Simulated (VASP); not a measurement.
Given:

```
EuS
1.0
    0.00000     2.96123     2.96123
    2.96123     0.00000     2.96123
    2.96123     2.96123     0.00000
Eu S
1 1
Direct
  0.00000   0.00000   0.00000
  0.50000   0.50000   0.50000
```

Computed with PBE GGA with D4 dispersion, VASP's PBE PAW potentials (set 64) (plane waves; VASP). Numerical set-up: 520 eV cut-off, 8×8×8 Γ-centred mesh, Gaussian smearing of 0.050 eV, potentials Eu_2 S.

The 4f electrons are frozen in the core of the lanthanide potential, so 4f levels, which can set the real gap, and their magnetism are missing.

Question: Give the stress tensor in GPa (positive for a compressed cell).

Answer: 
```
-3.18   0.00   0.00
 0.00  -3.18   0.00
 0.00   0.00  -3.18
```
The pressure is its mean diagonal, -3.18 GPa.

The compound is EuS in the rock salt structure. This cell is one point of a volume scan, at 1.06 of the reference volume.
